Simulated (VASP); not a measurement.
# PrTi2Pb2 (I4/mmm) in VASP: single point with PBEsol

Aim: the single point of PrTi2Pb2 with PBEsol.

Everything below comes from runs of VASP 6.6.1. Logs are shortened: lines on timing, memory, paths and dates and some standing lists are left out, and cuts for length are marked.

## Step 1: The cell of the first run

Symmetry: I4/mmm, No. 139, tetragonal system. The conventional cell has a = 4.222 Å, b = 4.222 Å, c = 13.425 Å, α = 90.00°, β = 90.00°, γ = 90.00°. Pb (site symmetry 4mm) has 4 Ti at 2.82 Å and 1 Pb at 2.97 Å and 4 Pr at 3.34 Å within 3.7 Å. Within 4.4 Å of Pr (site symmetry 4/mmm) lie 8 Pb at 3.34 Å and 8 Ti at 3.96 Å and 4 Pr at 4.22 Å. Ti (site symmetry -4m2) has 4 Pb at 2.82 Å and 4 Ti at 2.99 Å within 3.7 Å.

## Step 2: Single point, PBEsol, collinear spin, ferrimagnetic start

The input, INCAR:

```
SYSTEM = PrTi2Pb2
PREC = Accurate ; ENCUT = 520
EDIFF = 1E-6 ; ISMEAR = -1
SIGMA = 0.03 ; LREAL = .FALSE.
LASPH = .TRUE. ; NELM = 150
ALGO = Normal ; ISIF = 2
LWAVE = .FALSE. ; LCHARG = .TRUE.
ISPIN = 2 ; MAGMOM = 0 0 2.2 -0.4 -0.4
LORBIT = 11 ; LMAXMIX = 6
GGA = PS ; LVHAR = .TRUE.
NBANDS = 44 ; KPAR = 4
```

The input, KPOINTS:

```
Automatic mesh
0
G
  10 10 10
  0 0 0
```

The input, POSCAR:

```
PrTi2Pb2
1.0
   -2.1111936102      2.1111936102      6.7123584513
    2.1111936102     -2.1111936102      6.7123584513
    2.1111936102      2.1111936102     -6.7123584513
Pb Pr Ti
2 1 2
Direct
    0.3892108145      0.3892108145      0.0000000000
    0.6107891855      0.6107891855      0.0000000000
    0.0000000000      0.0000000000      0.0000000000
    0.2500000000      0.7500000000      0.5000000000
    0.7500000000      0.2500000000      0.5000000000
```

Potentials or basis: VASP PAW PBE potentials, release 64 (Pb_d, Pr, Ti_sv).

Started as:

```sh
> cat potpaw_PBE.64/Pb_d/POTCAR potpaw_PBE.64/Pr/POTCAR potpaw_PBE.64/Ti_sv/POTCAR > POTCAR
> mpirun -np 4 vasp_std > vasp.out
```

OUTCAR:

```text
SYSTEM = PrTi2Pb2
   PREC = Accurate
   ENCUT = 520
   EDIFF = 1E-6
   ISMEAR = -1
   LREAL = .FALSE.
   LASPH = .TRUE.
   NELM = 150
   ISIF = 2
   ISPIN = 2
   LORBIT = 11
   GGA = PS

 ion  position               nearest neighbor table
   1  0.389  0.389  0.000-   4 2.82   5 2.82   4 2.82   5 2.82   2 2.97   3 3.34   3 3.34   3 3.34
                             3 3.34
   2  0.611  0.611  0.000-   4 2.82   5 2.82   4 2.82   5 2.82   1 2.97   3 3.34   3 3.34   3 3.34
                             3 3.34
   3  0.000  0.000  0.000-   2 3.34   2 3.34   2 3.34   1 3.34   2 3.34   1 3.34   1 3.34   1 3.34

   4  0.250  0.750  0.500-   1 2.82   2 2.82   1 2.82   2 2.82
   5  0.750  0.250  0.500-   1 2.82   2 2.82   1 2.82   2 2.82

  LATTYP: Found a body centered tetragonal cell.
 ALAT       =     4.2223872204
 C/A-ratio  =     3.1794139670

  Lattice vectors:

 A1 = (  -2.1111936102,   2.1111936102,   6.7123584513)
 A2 = (   2.1111936102,  -2.1111936102,   6.7123584513)
 A3 = (   2.1111936102,   2.1111936102,  -6.7123584513)

Analysis of symmetry for initial positions (statically):
=====================================================================
 Subroutine PRICEL returns:
 Original cell was already a primitive cell.

 Routine SETGRP: Setting up the symmetry group for a
 body centered tetragonal supercell.

 Subroutine GETGRP returns: Found 16 space group operations
 (whereof 16 operations were pure point group operations)
 out of a pool of 16 trial point group operations.

The static configuration has the point symmetry D_4h.

Analysis of symmetry for dynamics (positions and initial velocities):
=====================================================================
 Subroutine PRICEL returns:
 Original cell was already a primitive cell.

 Routine SETGRP: Setting up the symmetry group for a
 body centered tetragonal supercell.

 Subroutine GETGRP returns: Found 16 space group operations
 (whereof 16 operations were pure point group operations)
 out of a pool of 16 trial point group operations.

The dynamic configuration has the point symmetry D_4h.

Analysis of structural, dynamic, and magnetic symmetry:
=====================================================================
 Subroutine PRICEL returns:
 Original cell was already a primitive cell.

[... 137 lines left out ...]
   LORBIT       =     11    0 simple, 1 ext, 2 COOP (PROOUT), +10 PAW based schemes
   GGA     = PS    functional components
   LHFCALC =     F    Hartree Fock is set to
   AEXX    =    0.0000 exact exchange contribution
   IVDW    =     0    specifies the selected vdW correction
   LEPSILON=     F    determine dielectric tensor
   LRPA    =     F    only Hartree local field effects (RPA)
 spin polarized calculation
  energy-cutoff  :      520.00
  volume of cell :      119.67
 maximum number of plane-waves:      3241
   NGX = 27   NGY = 27   NGZ = 27

 number of electron      65.0000004 magnetization       0.1046033

 number of electron      65.0000004 magnetization      -0.1362856

 Free energy of the ion-electron system (eV)
  ---------------------------------------------------
  ext. energy  EPLUGINS =         0.00000000
  ---------------------------------------------------
  free energy    TOTEN  =       -30.87612290 eV

  energy without entropy =      -30.80921600  energy(sigma->0) =      -30.84266945

 E-fermi :   7.6788     XC(G=0): -11.0095

 val. band max:        7.6785543351   @ k =  -0.1000  -0.1000   0.1000
 cond. band min:       7.6789242180   @ k =   0.3000   0.1000  -0.0000
 fundamental gap:      0.0003698829
 Fermi energy:         7.6787854520

 spin component 1

 k-point     1 :       0.0000    0.0000    0.0000
  band No.  band energies     occupation
      1     -48.9056      1.00000
      2     -48.8452      1.00000
      3     -28.1355      1.00000
      4     -25.3727      1.00000
      5     -25.3280      1.00000
      6     -25.3280      1.00000
[... 1117 lines left out ...]
     43       9.5175      0.00000
     44       9.6646      0.00000

 [... further k-points ...]

 spin component 2

 k-point     1 :       0.0000    0.0000    0.0000
  band No.  band energies     occupation
      1     -49.0117      1.00000
      2     -48.9511      1.00000
      3     -28.0530      1.00000
      4     -25.4780      1.00000
      5     -25.4364      1.00000
      6     -25.4364      1.00000
[... 1117 lines left out ...]
     43       9.4412      0.00000
     44       9.5882      0.00000

 [... further k-points ...]
[... 5 lines left out ...]
  --------------------------------------------------------------------------------------
  -------------------------------------------------------------------------------------
  Total       -0.7289229     -0.7289229     -1.0796413      0.0000000      0.0000000      0.0000000
  in kB       -9.7589006     -9.7589006    -14.4543581      0.0000000      0.0000000      0.0000000
  external PRESSURE =     -11.3240531 kB  Pullay stress =       0.0000000 kB

 VOLUME and BASIS-vectors are now :
 -----------------------------------------------------------------------------
  energy-cutoff  :      520.00
  volume of cell :      119.67
      direct lattice vectors                 reciprocal lattice vectors
    -2.111193610  2.111193610  6.712358451     0.000000000  0.236832850  0.074489467
     2.111193610 -2.111193610  6.712358451     0.236832850  0.000000000  0.074489467
     2.111193610  2.111193610 -6.712358451     0.236832850  0.236832850  0.000000000

 POSITION                                       TOTAL-FORCE (eV/Angst)
 -----------------------------------------------------------------------------------
      0.00000      0.00000      5.22505         0.000000      0.000000      0.050418
      0.00000      0.00000      8.19967         0.000000      0.000000     -0.050418
      0.00000      0.00000      0.00000        -0.000000     -0.000000     -0.000000
      2.11119      0.00000      3.35618        -0.000000     -0.000000     -0.000000
      0.00000      2.11119      3.35618        -0.000000     -0.000000     -0.000000
 -----------------------------------------------------------------------------------
    total drift:                                0.000000     -0.000000      0.000000

  FREE ENERGIE OF THE ION-ELECTRON SYSTEM (eV)
  ---------------------------------------------------
  free  energy   TOTEN  =       -30.8761228952 eV

  energy  without entropy=      -30.8092160023  energy(sigma->0) =      -30.84266945

 total charge

# of ion       s       p       d       f       tot
--------------------------------------------------
    1        1.240   1.241   9.798   0.000  12.279
    2        1.240   1.241   9.798   0.000  12.279
    3        1.939   5.319   0.528   2.077   9.864
    4        2.184   6.091   1.918   0.000  10.193
    5        2.184   6.091   1.918   0.000  10.193
--------------------------------------------------
tot          8.787  19.982  23.960   2.077  54.807

 magnetization (x)

# of ion       s       p       d       f       tot
--------------------------------------------------
    1        0.000  -0.007  -0.001   0.000  -0.007
    2        0.000  -0.007  -0.001   0.000  -0.007
    3       -0.001  -0.002   0.019   0.136   0.152
    4       -0.002  -0.005  -0.111   0.000  -0.118
    5       -0.002  -0.005  -0.111   0.000  -0.118
--------------------------------------------------
tot         -0.004  -0.026  -0.204   0.136  -0.099
```

OSZICAR:

```text
N       E                     dE             d eps       ncg     rms          rms(c)
DAV:   1     0.822065251731E+03    0.82207E+03   -0.29738E+04 21280   0.249E+03
DAV:   2     0.107820485595E+03   -0.71424E+03   -0.68636E+03 18256   0.552E+02
DAV:   3    -0.198318762736E+02   -0.12765E+03   -0.12150E+03 29428   0.239E+02
DAV:   4    -0.352662862105E+02   -0.15434E+02   -0.14919E+02 33424   0.766E+01
[... 12 lines left out ...]
DAV:  65    -0.308761084301E+02   -0.18073E-04   -0.29354E-04 29532   0.641E-02    0.125E-01
DAV:  66    -0.308761171499E+02   -0.87198E-05   -0.19368E-05 25640   0.312E-02    0.296E-02
DAV:  67    -0.308761204934E+02   -0.33434E-05   -0.37613E-05 21704   0.269E-02    0.715E-03
DAV:  68    -0.308761229334E+02   -0.24400E-05   -0.16135E-06 11964   0.124E-02    0.587E-03
DAV:  69    -0.308761228952E+02    0.38242E-07   -0.40165E-06 11092   0.135E-02
   1 F= -.30876123E+02 E0= -.30842669E+02  d E =-.669069E-01  mag=    -0.1362
```

Run time: 62 min. Hardware: 4 MPI ranks of Intel Xeon Platinum 8488C (Sapphire Rapids), shared host; peak memory 1.2 GiB.

Results:

```
Free energy                                           : -30.8761 eV
Pressure                                              : -1.1 GPa
Largest force                                         : 0.050 eV/Å
Net moment                                            : -0.14 μB per cell
Site moments                                          : Pb -0.01; Pr +0.15; Ti -0.12 μB
Valence electrons inside the program's atomic spheres : Pb 12.28; Pr 9.86; Ti 10.19
```

Forces in eV/Å, atoms in the order of the input:
```
Pb   0.000  0.000  0.050
Pb   0.000  0.000 -0.050
Pr   0.000  0.000  0.000
Ti   0.000  0.000  0.000
Ti   0.000  0.000  0.000
```

Stress tensor (GPa, compression positive):
```
-0.98  0.00  0.00
 0.00 -0.98  0.00
 0.00  0.00 -1.45
```

Levels at points of the mesh, in eV from the Fermi level:
Spin up:
```tsv
k point	band 30	band 31	band 32	band 33	band 34	band 35	band 36	band 37
(0.00, 0.00, 0.00)	-0.12	-0.02	-0.02	0.05	0.11	0.11	0.12	0.12
(0.50, 0.00, 0.00)	-0.45	-0.07	0.04	0.12	0.23	0.30	0.37	0.40
(0.50, 0.50, 0.00)	-0.77	-0.28	-0.22	-0.19	0.02	0.04	0.08	0.25
(0.50, 0.50, 0.50)	-0.55	-0.43	-0.43	-0.38	0.12	0.12	0.20	0.50
```
Spin down:
| k point | band 28 | band 29 | band 30 | band 31 | band 32 | band 33 | band 34 | band 35 | band 36 | band 37 |
| --- | --- | --- | --- | --- | --- | --- | --- | --- | --- | --- |
| (0.00, 0.00, 0.00) | -1.27 | -0.70 | -0.05 | -0.05 | 0.05 | 0.05 | 0.05 | 0.06 | 0.13 | 0.43 |
| (0.50, 0.00, 0.00) | -1.30 | -1.00 | -0.41 | -0.10 | 0.01 | 0.21 | 0.29 | 0.40 | 0.47 | 0.49 |
| (0.50, 0.50, 0.00) | -1.97 | -1.57 | -0.83 | -0.35 | -0.30 | -0.28 | -0.01 | 0.00 | 0.31 | 0.36 |
| (0.50, 0.50, 0.50) | -1.31 | -0.80 | -0.70 | -0.26 | -0.24 | -0.24 | 0.04 | 0.04 | 0.22 | 0.46 |

Caveat: the magnetic or orbital state may not be the lowest; the PAW data sets were made with another functional, which shifts forces and pressure a little; spin-orbit coupling is left out, which moves the levels of the heavy elements; without U or exact exchange the f levels are misplaced, which can shift volumes.
